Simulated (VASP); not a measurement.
Level of theory: LDA (Ceperley-Alder, Perdew-Zunger), VASP's LDA PAW potentials (set 64) (plane waves; VASP).

VASP input:

File KPOINTS:
```
Automatic mesh
0
Gamma
 9 9 9
0 0 0
```

File POSCAR:
```
Be2C
1
    0.0000000000     2.1053130632     2.1053130632
    2.1053130632     0.0000000000     2.1053130632
    2.1053130632     2.1053130632    -0.0000000000
Be C
2 1
Direct
  0.2500000000   0.2500000000   0.2500000000
  0.7500000000   0.7500000000   0.7500000000
  0.0000000000   0.0000000000   0.0000000000
```

### INCAR
```
SYSTEM = Be2C
PREC = Accurate; ENCUT = 620; LREAL = .FALSE.
LASPH = .TRUE.
EDIFF = 1E-6; NELM = 100; ALGO = Normal
ISMEAR = 0; SIGMA = 0.05
IBRION = 2; NSW = 40; ISIF = 3
EDIFFG = -0.02; PSTRESS = 100
LWAVE = .FALSE.; LCHARG = .FALSE.
```

POTCAR, in this order: Be C (LDA.64 set). Program: vasp_std.

What does the run give for the energy per atom (σ→0), without the PV term?

```json
{
 "energy per atom (σ→0)": "-6.469 eV/atom"
}
```

**OSZICAR**
```
...
DAV:   5    -0.207065800266E+02   -0.88306E-06   -0.88306E-06   720   0.180E-02    0.575E+00
DAV:   6    -0.195166941783E+02    0.11899E+01   -0.45055E+00   568   0.122E+01    0.230E+00
DAV:   7    -0.194294955652E+02    0.87199E-01   -0.19075E-01   816   0.326E+00    0.130E+00
DAV:   8    -0.194072908252E+02    0.22205E-01   -0.15737E-02   560   0.121E+00    0.135E-01
DAV:   9    -0.194072983796E+02   -0.75543E-05   -0.83772E-05   824   0.100E-01    0.957E-02
DAV:  10    -0.194073027005E+02   -0.43210E-05   -0.23239E-05   664   0.409E-02    0.499E-03
DAV:  11    -0.194073021712E+02    0.52936E-06   -0.16175E-06   408   0.856E-03
   1 F= -.18242454E+02 E0= -.18242454E+02  d E =-.182425E+02
```

The compound is Be2C in the antifluorite structure. It was relaxed first under an external pressure of 10 GPa. With PSTRESS set, F and E0 in the last line of OSZICAR include the PV term, so they are enthalpies; the DAV lines give the energy without it.
